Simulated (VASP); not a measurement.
An input for the unnamed code (written as the equivalent of a VASP run, and not itself run):

Unnamed-code input:
```yaml
crystal:
  lattice:
    - [0.0000000, 3.4008988, 3.3506392]
    - [3.4008988, 0.0000000, 3.3506392]
    - [3.4008988, 3.4008988, 0.0000000]
  atoms:
    - { symbol: K, position: [0.0000000, 0.0000000, 0.0000000] }
    - { symbol: Br, position: [0.5000000, 0.5000000, 0.5000000] }
kpoints:
  mp_grid: { grid: [6, 6, 6] }
hamiltonian:
  xc: pbe
  pseudopotentials: { kind: paw }
scf:
  occupations: { method: gaussian, width: 0.05 }
  max_iter: 100
output: { forces: true, stress: true, eigenvalues: true }
```

**Question.** Write the VASP files for the same calculation (PBE).

**Answer.** This is not unique; one that fits is 
**POSCAR**
```
KBr
1
    0.0000000000     3.4008988142     3.3506392258
    3.4008988142     0.0000000000     3.3506392258
    3.4008988142     3.4008988142     0.0000000000
K Br
1 1
Direct
  0.0000000000   0.0000000000   0.0000000000
  0.5000000000   0.5000000000   0.5000000000
```

**KPOINTS**
```
Automatic mesh
0
Gamma
 6 6 6
0 0 0
```

**INCAR**
```
SYSTEM = KBr
PREC = Accurate; ENCUT = 480; LREAL = .FALSE.
LASPH = .TRUE.
EDIFF = 1E-7; NELM = 100; ALGO = Normal
LMAXMIX = 4
ISMEAR = 0; SIGMA = 0.05
GGA = PE
ISIF = 2
LWAVE = .FALSE.; LCHARG = .FALSE.
```

POTCAR, in this order: K_sv Br (PBE.64 set). Program: vasp_std.

Limits of the translation: each code has its own PAW files, so the cut-off isn't converted (ENCUT is set for VASP's; basis.ecutwfc is left out, and the unnamed code then takes the one that its files recommend); the unnamed code stops its SCF on the density residual and VASP on the energy change (EDIFF).

The compound is KBr in the rock salt structure. This cell was strained or had an atom moved on purpose.
